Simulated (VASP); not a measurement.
**Y on the Ni site in Ni**

Aim: the formation energy and local structure of Y on the Ni site in Ni.

Main program and level: VASP 6.6.1; PBEsol, spin-polarised from a ferromagnetic start (one magnetic atom a cell); plane waves and PAW (Ni), in the first sound run; inputs show where later runs differ.

Most raw output is cut from this account.

## Step 1: The host crystal

It takes space group Fm-3m (No. 225, cubic). Conventional cell: a = 3.457 Å, b = 3.457 Å, c = 3.457 Å, α = 90.00°, β = 90.00°, γ = 90.00°. Ni has 12 Ni at 2.44 Å nearest.

## Step 2: Relax the host again, on a new basis

The volume changed by more than 5 %, so the plane waves of the start no longer fit; a second relaxation removes that error.

The input, INCAR:

```
SYSTEM = Ni
PREC = Accurate
ENCUT = 360
EDIFF = 1E-06
NELM = 120
ISMEAR = 1
SIGMA = 0.15
LREAL = .FALSE.
ALGO = Normal
GGA = PS
NBANDS = 12
ISPIN = 2
MAGMOM = 1
LASPH = .TRUE.
LMAXMIX = 4
LORBIT = 11
LWAVE = .FALSE.
LCHARG = .FALSE.
KPAR = 8
IBRION = 2
NSW = 30
ISIF = 3
EDIFFG = -0.02
POTIM = 0.4
```

The input, POSCAR:

```
Ni
1.0
    0.0000000000      1.7285774867      1.7285774867
    1.7285774867      0.0000000000      1.7285774867
    1.7285774867      1.7285774867      0.0000000000
Ni
1
Direct
    0.0000000000      0.0000000000      0.0000000000
```

The input, KPOINTS:

```
Automatic mesh
0
Gamma
16 16 16
0 0 0
```

The projector-augmented-wave data sets are Ni (PBE family, release 64).

Run with:

```bash
> mpirun -np 8 vasp_std
```

It took 2.8 s on 8 MPI ranks of AMD EPYC 9R45, shared host; peak memory 0.8 GiB; 16 s of CPU time.

The cell holds one magnetic atom, so no antiferromagnetic order fits into it. The PAW data sets were made with PBE, which is usual practice but a small mismatch for other functionals. The run keeps the 48 symmetry operations of its start, so it cannot find a distortion of lower symmetry.

Little changed from the start: no atom moved by 0.005 Å and no cell edge by 0.1 %.

Numbers from this step:

```
electronic cycles                                 : 12
electrons                                         : 10
free energy (TOTEN)                               : -6.141 eV
energy at zero smearing                           : -6.141 eV
Fermi energy                                      : 9.953 eV
moment of the cell, from the last line of the log : 0.5823 μB
metallic                                          : yes
```

Spin moment in the PAW sphere by atom:

| atom | spin moment in the PAW sphere (μB) |
| --- | --- |
| Ni1 | 0.588 |

The start already met the threshold, so nothing moved.

## Step 3: The supercell without the defect

This step: PBEsol, spin-polarised from a ferromagnetic start; plane waves and PAW (Ni) (VASP 6.6.1).

System of this step: Ni. It takes space group Fm-3m (No. 225, cubic). The conventional cell has a = 3.457 Å, b = 3.457 Å, c = 3.457 Å, α = 90.00°, β = 90.00°, γ = 90.00°. Nearest to Ni lie 12 Ni at 2.44 Å.

The same cell, mesh and cutoff without the defect give the energy to subtract and, in a gapped host, the band edges to count from, so that most errors cancel.

The input, INCAR:

```
SYSTEM = Ni
PREC = Normal
ENCUT = 300
EDIFF = 1E-05
NELM = 120
ISMEAR = 1
SIGMA = 0.2
LREAL = Auto
ALGO = Fast
GGA = PS
NBANDS = 192
ISPIN = 2
MAGMOM = 1 1 1 1 1 1 1 1 1 1 1 1 1 1 1 1 1 1 1 1 1 1 1 1 1 1 1 1 1 1 1 1
LASPH = .TRUE.
LMAXMIX = 4
LORBIT = 11
LWAVE = .FALSE.
LCHARG = .FALSE.
KPAR = 4
NCORE = 2
```

The input, POSCAR:

```
Ni
1.0
    6.9143099468      0.0000000000      0.0000000000
    0.0000000000      6.9143099468      0.0000000000
    0.0000000000      0.0000000000      6.9143099468
Ni
32
Direct
    0.5000000000      0.0000000000      0.0000000000
    0.7500000000      0.2500000000      0.0000000000
    0.7500000000      0.0000000000      0.2500000000
    0.0000000000      0.0000000000      0.0000000000
    0.2500000000      0.2500000000      0.0000000000
    0.5000000000      0.5000000000      0.0000000000
    0.7500000000      0.7500000000      0.0000000000
    0.2500000000      0.0000000000      0.2500000000
    0.5000000000      0.2500000000      0.2500000000
    0.7500000000      0.5000000000      0.2500000000
    0.5000000000      0.0000000000      0.5000000000
    0.7500000000      0.2500000000      0.5000000000
    0.7500000000      0.0000000000      0.7500000000
    0.0000000000      0.5000000000      0.0000000000
    0.2500000000      0.7500000000      0.0000000000
    0.0000000000      0.2500000000      0.2500000000
    0.2500000000      0.5000000000      0.2500000000
    0.5000000000      0.7500000000      0.2500000000
    0.0000000000      0.0000000000      0.5000000000
    0.2500000000      0.2500000000      0.5000000000
    0.5000000000      0.5000000000      0.5000000000
    0.7500000000      0.7500000000      0.5000000000
    0.2500000000      0.0000000000      0.7500000000
    0.5000000000      0.2500000000      0.7500000000
    0.7500000000      0.5000000000      0.7500000000
    0.0000000000      0.7500000000      0.2500000000
    0.0000000000      0.5000000000      0.5000000000
    0.2500000000      0.7500000000      0.5000000000
    0.0000000000      0.2500000000      0.7500000000
    0.2500000000      0.5000000000      0.7500000000
    0.5000000000      0.7500000000      0.7500000000
    0.0000000000      0.7500000000      0.7500000000
```

The input, KPOINTS:

```
Automatic mesh
0
Monkhorst-Pack
5 5 5
0 0 0
```

Run with:

```bash
> mpirun -np 8 vasp_std
```

Run time: 38 s. Hardware: 8 MPI ranks; peak memory 2.4 GiB.

The magnetic state follows from one typed start and may not be the lowest.

This step gave:

```
electronic cycles                                 : 16
electrons                                         : 320
free energy (TOTEN)                               : -196.6785 eV
energy at zero smearing                           : -196.6655 eV
Fermi energy                                      : 9.947 eV
moment of the cell, from the last line of the log : 20.22 μB
```

Spin moment in the PAW sphere by element, in μB:

| element | atoms | mean | spread (r.m.s.) | least | largest |
| --- | --- | --- | --- | --- | --- |
| Ni | 32 | 0.637 | 0.000 | 0.637 | 0.637 |

The atoms farthest from the mean of their element:

| atom | x, y, z (Å) | spin moment in the PAW sphere (μB) |
| --- | --- | --- |
| Ni1 | 3.46, 0.00, 0.00 | 0.637 |
| Ni2 | 5.19, 1.73, 0.00 | 0.637 |
| Ni3 | 5.19, 0.00, 1.73 | 0.637 |
| Ni4 | 0.00, 0.00, 0.00 | 0.637 |
| Ni5 | 1.73, 1.73, 0.00 | 0.637 |
| Ni6 | 3.46, 3.46, 0.00 | 0.637 |
| Ni7 | 5.19, 5.19, 0.00 | 0.637 |
| Ni8 | 1.73, 0.00, 1.73 | 0.637 |

The host is treated as a metal, as its relaxation found a gap under 0.3 eV or none, and only the neutral defect is run.

## Step 4: Reference Y

This step: PBEsol; plane waves and PAW (Y_sv) (VASP 6.6.1).

System of this step: Y. Symmetry: P6_3/mmc, No. 194, hexagonal system. The conventional cell has a = 3.650 Å, b = 3.650 Å, c = 5.734 Å, α = 90.00°, β = 90.00°, γ = 120.00°. Y has 12 Y at 3.56 to 3.65 Å nearest.

The reference for Y is its crystal, relaxed at the cutoff of the large cell.

The input, INCAR:

```
SYSTEM = Y
PREC = Normal
ENCUT = 300
EDIFF = 1E-05
NELM = 120
ISMEAR = 1
SIGMA = 0.1
LREAL = Auto
ALGO = Fast
GGA = PS
NBANDS = 17
LASPH = .TRUE.
LORBIT = 11
LWAVE = .FALSE.
LCHARG = .FALSE.
KPAR = 8
IBRION = 2
NSW = 25
ISIF = 3
EDIFFG = -0.02
POTIM = 0.4
```

The input, POSCAR:

```
Y
1.0
    3.6500000000      0.0000000000      0.0000000000
   -1.8250000000      3.1609927238      0.0000000000
    0.0000000000      0.0000000000      5.7341500000
Y
2
Direct
    0.0000000000      0.0000000000      0.0000000000
    0.3333333333      0.6666666667      0.5000000000
```

The input, KPOINTS:

```
Automatic mesh
0
Gamma
8 8 5
0 0 0
```

The projector-augmented-wave data sets are Y_sv (PBE family, release 64).

Run with:

```bash
> mpirun -np 8 vasp_std
```

The job ended after 12 s (8 MPI ranks; peak memory 0.91 GiB; 80 s of CPU time).

The k-mesh is coarse for a metal. The run keeps the 24 symmetry operations of its start, so it cannot find a distortion of lower symmetry.

The steps of the relaxation:

| step | energy less that of the first step (eV) | largest force (eV/Å) | pressure (GPa) | volume (Å³) |
| --- | --- | --- | --- | --- |
| 1 | 0.0000 | 0.0000 | -2.36 | 66.16 |
| 2 | -0.0303 | 0.0000 | 0.14 | 62.49 |
| 3 | -0.0301 | 0.0000 | -0.31 | 62.63 |
| 4 | -0.0302 | 0.0000 | -0.20 | 62.57 |
| 5 | -0.0303 | 0.0000 | -0.16 | 62.47 |
| 6 | -0.0304 | 0.0000 | 0.00 | 62.25 |

| conventional cell, symmetrised | before | after | change |
| --- | --- | --- | --- |
| a (Å) | 3.650 | 3.583 | -1.8 % |
| b (Å) | 3.650 | 3.583 | -1.8 % |
| c (Å) | 5.734 | 5.600 | -2.3 % |
| volume (Å³/atom) | 33.08 | 31.13 | -5.9 % |

The relaxed structure:

```xyz
2
Lattice="3.5827 0.0000 0.0000 -1.7913 3.1027 0.0000 0.0000 0.0000 5.6004" Properties=species:S:1:pos:R:3 pbc="T T T"
Y     0.0000    0.0000    0.0000
Y     0.0000    2.0685    2.8002
```

This step gave:

| Property | Result |
| --- | --- |
| electronic cycles | 58 |
| electrons | 22 |
| free energy (TOTEN) | -13.62 eV |
| energy at zero smearing | -13.62 eV |
| Fermi energy | 3.119 eV |

The run ended after 6 ionic steps, 0.030 eV below its first step, once forces and stress met EDIFFG = -0.02.

Energy at zero smearing: -13.62052 eV.

## Step 5: The defect cell

This step: PBEsol, spin-polarised from a ferromagnetic start; plane waves and PAW (Y_sv, Ni) (VASP 6.6.1).

System of this step: YNi31. The cell holds 32 atoms: 1 Y and 31 Ni. Its edges and angles: a = 6.914 Å, b = 6.914 Å, c = 6.914 Å, α = 90.0°, β = 90.0°, γ = 90.0°. It derives from Ni. Nearest the centre at fractional (0.500, 0.000, 0.000): Y1 at 0.00 Å, Ni31 at 2.44 Å, Ni18 at 2.44 Å, Ni15 at 2.44 Å, Ni24 at 2.44 Å, Ni23 at 2.44 Å, Ni3 at 2.44 Å, Ni2 at 2.44 Å.

The host is treated as a metal, since its gap is under 0.3 eV or closed. The run keeps 48 symmetry operations, which cuts the number of k-points but bars distortions that break them. The atoms relax at the host's fixed cell.

The input, INCAR:

```
SYSTEM = YNi31
PREC = Normal
ENCUT = 300
EDIFF = 1E-05
NELM = 120
ISMEAR = 1
SIGMA = 0.2
LREAL = Auto
ALGO = Fast
GGA = PS
NBANDS = 192
ISPIN = 2
MAGMOM = 0 1 1 1 1 1 1 1 1 1 1 1 1 1 1 1 1 1 1 1 1 1 1 1 1 1 1 1 1 1 1 1
LASPH = .TRUE.
LMAXMIX = 4
LORBIT = 11
LWAVE = .FALSE.
LCHARG = .TRUE.
KPAR = 4
NCORE = 2
IBRION = 2
NSW = 50
ISIF = 2
EDIFFG = -0.03
POTIM = 0.4
MAXMIX = 40
ISYM = 2
```

The input, POSCAR:

```
YNi31
1.0
    6.9143099468      0.0000000000      0.0000000000
    0.0000000000      6.9143099468      0.0000000000
    0.0000000000      0.0000000000      6.9143099468
Y Ni
1 31
Direct
    0.5000000000      0.0000000000      0.0000000000
    0.7500000000      0.2500000000      0.0000000000
    0.7500000000      0.0000000000      0.2500000000
    0.0000000000      0.0000000000      0.0000000000
    0.2500000000      0.2500000000      0.0000000000
    0.5000000000      0.5000000000      0.0000000000
    0.7500000000      0.7500000000      0.0000000000
    0.2500000000      0.0000000000      0.2500000000
    0.5000000000      0.2500000000      0.2500000000
    0.7500000000      0.5000000000      0.2500000000
    0.5000000000      0.0000000000      0.5000000000
    0.7500000000      0.2500000000      0.5000000000
    0.7500000000      0.0000000000      0.7500000000
    0.0000000000      0.5000000000      0.0000000000
    0.2500000000      0.7500000000      0.0000000000
    0.0000000000      0.2500000000      0.2500000000
    0.2500000000      0.5000000000      0.2500000000
    0.5000000000      0.7500000000      0.2500000000
    0.0000000000      0.0000000000      0.5000000000
    0.2500000000      0.2500000000      0.5000000000
    0.5000000000      0.5000000000      0.5000000000
    0.7500000000      0.7500000000      0.5000000000
    0.2500000000      0.0000000000      0.7500000000
    0.5000000000      0.2500000000      0.7500000000
    0.7500000000      0.5000000000      0.7500000000
    0.0000000000      0.7500000000      0.2500000000
    0.0000000000      0.5000000000      0.5000000000
    0.2500000000      0.7500000000      0.5000000000
    0.0000000000      0.2500000000      0.7500000000
    0.2500000000      0.5000000000      0.7500000000
    0.5000000000      0.7500000000      0.7500000000
    0.0000000000      0.7500000000      0.7500000000
```

The input, KPOINTS:

```
Automatic mesh
0
Monkhorst-Pack
5 5 5
0 0 0
```

The projector-augmented-wave data sets are Y_sv and Ni (PBE family, release 64).

Run with:

```bash
> mpirun -np 8 vasp_std
```

Run time: 2.5 min. Hardware: 8 MPI ranks; peak memory 2.7 GiB; 18 min of CPU time.

Relaxation path:

| step | energy less that of the first step (eV) | largest force (eV/Å) |
| --- | --- | --- |
| 1 | 0.0000 | 1.6057 |
| 2 | -0.7948 | 0.5451 |
| 3 | -0.9073 | 0.2528 |
| 4 | -0.9303 | 0.0917 |
| 5 | -0.9338 | 0.0145 |

The atoms that moved most (Å):

| atom | dx | dy | dz | length |
| --- | --- | --- | --- | --- |
| Ni2 | 0.070 | 0.070 | 0.000 | 0.099 |
| Ni3 | 0.070 | 0.000 | 0.070 | 0.099 |
| Ni7 | 0.070 | -0.070 | 0.000 | 0.099 |
| Ni9 | 0.000 | 0.070 | 0.070 | 0.099 |
| Ni13 | 0.070 | 0.000 | -0.070 | 0.099 |
| Ni31 | 0.000 | -0.070 | -0.070 | 0.099 |
| Ni24 | 0.000 | 0.070 | -0.070 | 0.099 |
| Ni18 | 0.000 | -0.070 | 0.070 | 0.099 |

Final coordinates:

```cif
data_structure
_symmetry_space_group_name_H-M 'P 1'
_symmetry_Int_Tables_number 1
_cell_length_a 6.9143
_cell_length_b 6.9143
_cell_length_c 6.9143
_cell_angle_alpha 90.000
_cell_angle_beta 90.000
_cell_angle_gamma 90.000
_cell_volume 330.56
loop_
_atom_site_label
_atom_site_type_symbol
_atom_site_fract_x
_atom_site_fract_y
_atom_site_fract_z
_atom_site_occupancy
Y1 Y 0.50000 0.00000 0.00000 1
Ni2 Ni 0.76011 0.26011 0.00000 1
Ni3 Ni 0.76011 0.00000 0.26011 1
Ni4 Ni 0.00000 0.00000 0.00000 1
Ni5 Ni 0.23989 0.26011 0.00000 1
Ni6 Ni 0.50000 0.50000 0.00000 1
Ni7 Ni 0.76011 0.73989 0.00000 1
Ni8 Ni 0.23989 0.00000 0.26011 1
Ni9 Ni 0.50000 0.26011 0.26011 1
Ni10 Ni 0.75180 0.50000 0.25180 1
Ni11 Ni 0.50000 0.00000 0.50000 1
Ni12 Ni 0.75180 0.25180 0.50000 1
Ni13 Ni 0.76011 0.00000 0.73989 1
Ni14 Ni 0.00000 0.50000 0.00000 1
Ni15 Ni 0.23989 0.73989 0.00000 1
Ni16 Ni 0.00000 0.25180 0.25180 1
Ni17 Ni 0.24820 0.50000 0.25180 1
Ni18 Ni 0.50000 0.73989 0.26011 1
Ni19 Ni 0.00000 0.00000 0.50000 1
Ni20 Ni 0.24820 0.25180 0.50000 1
Ni21 Ni 0.50000 0.50000 0.50000 1
Ni22 Ni 0.75180 0.74820 0.50000 1
Ni23 Ni 0.23989 0.00000 0.73989 1
Ni24 Ni 0.50000 0.26011 0.73989 1
Ni25 Ni 0.75180 0.50000 0.74820 1
Ni26 Ni 0.00000 0.74820 0.25180 1
Ni27 Ni 0.00000 0.50000 0.50000 1
Ni28 Ni 0.24820 0.74820 0.50000 1
Ni29 Ni 0.00000 0.25180 0.74820 1
Ni30 Ni 0.24820 0.50000 0.74820 1
Ni31 Ni 0.50000 0.73989 0.73989 1
Ni32 Ni 0.00000 0.74820 0.74820 1
```

Numbers from this step:

```yaml
electronic_cycles: 60
electrons: 321
free_energy_toten: -196.5043 eV
energy_at_zero_smearing: -196.4751 eV
fermi_energy: 10.03 eV
moment_of_the_cell_from_the_last_line_of_the_log: 16.57 μB
```

Spin moment in the PAW sphere by element, in μB:

| element | atoms | mean | spread (r.m.s.) | least | largest |
| --- | --- | --- | --- | --- | --- |
| Y | 1 | -0.146 | 0.000 | -0.146 | -0.146 |
| Ni | 31 | 0.542 | 0.053 | 0.482 | 0.620 |

The atoms nearest the centre:

| atom | distance (Å) | spin moment in the PAW sphere (μB) |
| --- | --- | --- |
| Y1 | 0.00 | -0.146 |
| Ni2 | 2.54 | 0.482 |
| Ni3 | 2.54 | 0.482 |
| Ni5 | 2.54 | 0.482 |
| Ni8 | 2.54 | 0.482 |
| Ni7 | 2.54 | 0.482 |
| Ni13 | 2.54 | 0.482 |
| Ni9 | 2.54 | 0.482 |
| Ni15 | 2.54 | 0.482 |
| Ni23 | 2.54 | 0.482 |
| Ni24 | 2.54 | 0.482 |
| Ni18 | 2.54 | 0.482 |
| Ni31 | 2.54 | 0.482 |
| Ni4 | 3.46 | 0.518 |

Spin density in the ac plane at fractional y = 0.000, through the centre, with atoms of Y and Ni within 0.45 Å of it.

Values in units of 1e-1 e/Å³, 10 rows by 16 columns, each cell a mean:
```
 4.1  1.2  0.0 -0.1 -0.1 -0.1 -0.1 -0.1 -0.2 -0.1 -0.1 -0.1 -0.1  0.0  0.3  2.9
 0.0  0.0  0.2  1.3  1.2  0.2 -0.1 -0.1 -0.1 -0.1  0.0  0.7  1.5  0.6  0.0  0.0
-0.1  0.0  1.0  6.1  6.8  1.3  0.0 -0.1 -0.1 -0.1  0.3  4.2  7.7  2.9  0.1 -0.1
 0.2  0.0  0.0  0.8  1.1  0.2  0.0  0.1  0.1  0.0  0.0  0.7  1.1  0.3  0.0  0.1
 7.6  2.2  0.0 -0.1 -0.1  0.0  0.6  4.7  6.4  2.0  0.0 -0.1 -0.1  0.0  0.6  5.4
 4.8  1.4  0.0 -0.1  0.0  0.0  0.4  2.9  4.0  1.3  0.0  0.0  0.0 -0.1  0.4  3.5
 0.0  0.0  0.2  2.2  2.8  0.5  0.0  0.0  0.0  0.0  0.1  1.8  2.9  0.9  0.0  0.0
-0.1  0.0  0.9  5.7  6.1  1.1  0.0 -0.1 -0.1 -0.1  0.2  3.7  7.0  2.8  0.1 -0.1
 0.3  0.0  0.0  0.3  0.3  0.0 -0.1 -0.1 -0.1 -0.1  0.0  0.1  0.4  0.1  0.0  0.2
 6.6  1.8  0.0 -0.1 -0.1 -0.1 -0.1 -0.2 -0.3 -0.1 -0.1 -0.1 -0.1  0.0  0.4  4.6
```
Columns run along a (6.9 Å), rows up along c (6.9 Å). Atoms in or near the plane, at fractional coordinates: Y at (0.50, 0.00), Ni at (0.76, 0.26), Ni at (0.00, 0.00), Ni at (0.24, 0.26), Ni at (0.50, 0.50), Ni at (0.76, 0.74), Ni at (0.00, 0.50), Ni at (0.24, 0.74).

Valence density in the ac plane at fractional y = 0.000, through the centre, with atoms of Y and Ni within 0.45 Å of it. It is the smooth field of the valence electrons, not physical close to the nuclei.

Values in e/Å³, 10 rows by 16 columns, each cell a mean:
```
 6  2  0  0  0  0  1  3  3  2  1  0  0  0  1  4
 0  0  1  2  2  1  0  0  0  0  0  2  3  1  0  0
 0  0  2  9 10  2  0  0  0  0  1  6 11  5  1  0
 1  0  1  2  2  1  0  1  1  0  0  1  2  1  0  1
 9  3  0  0  0  0  1  6  8  3  0  0  0  0  1  6
 6  2  0  0  0  0  1  4  6  2  0  0  0  0  1  4
 0  0  1  4  4  1  0  0  0  0  1  3  5  2  0  0
 0  0  2  8  9  2  0  0  0  0  1  6 10  4  1  0
 1  0  0  1  1  0  0  1  1  1  0  1  1  1  0  1
 9  3  0  0  0  0  1  4  4  2  1  0  0  0  1  6
```
Columns run along a (6.9 Å), rows up along c (6.9 Å). Atoms in or near the plane, at fractional coordinates: Y at (0.50, 0.00), Ni at (0.76, 0.26), Ni at (0.00, 0.00), Ni at (0.24, 0.26), Ni at (0.50, 0.50), Ni at (0.76, 0.74), Ni at (0.00, 0.50), Ni at (0.24, 0.74).

The run ended after 5 ionic steps, 0.934 eV below its first step, once the forces on the free atoms met EDIFFG = -0.03.

The 12 first neighbours (Ni) lie 2.44 Å from the site in the perfect crystal and 2.54 Å on average after the relaxation (+4.0 %).

## Step 6: Putting the energies together

This step: point defect, PBEsol; plane waves and PAW (VASP 6.6.1).

Derived from the runs above.

This step gave:

```
formation energy of the neutral defect : 0.8549 eV
```

Formation energy:

| formation energy (eV) | largest move (Å) |
| --- | --- |
| 0.8549 | 0.09884 |

E_f is E(defect cell) less E(perfect cell), corrected for the atoms exchanged with their references.

References, in eV an atom: Y -6.810 (crystal P6_3/mmc) and Ni -6.146 (the host). They were run at the supercell's cutoff and functional, without U, and count each element from its own phase.

## Step 7: Outcome

| Item | Value |
| --- | --- |
| formation energy at charge 0 | 0.855 eV |

Y on the Ni site costs 0.85 eV, with every exchanged atom at the energy of its element. The 12 first neighbours (Ni) lie 2.44 Å from the site in the perfect crystal and 2.54 Å on average after the relaxation (+4.0 %). With metallic smearing the value can move by tenths of an eV with the k mesh. The supercell of 32 atoms is small, so interactions between images remain.

[Lines on the potential files, build, host, timing and source positions are cut from VASP's logs without a mark.]

[Logs are printed without paths, hosts, clocks, repeated set-up lines and the standing remarks that a program may print on its own settings, such as how far it seeks lower states.]

[Hosts, paths, dates, database ids (printed as entryN), source tags and the programs' standing remarks are cut or masked in the printed files.]

[Runs that stopped without an error message from VASP are left out.]

[In band tables of VASP the shares of atoms and orbitals are scaled to a sum of 1 inside the atoms' spheres.]
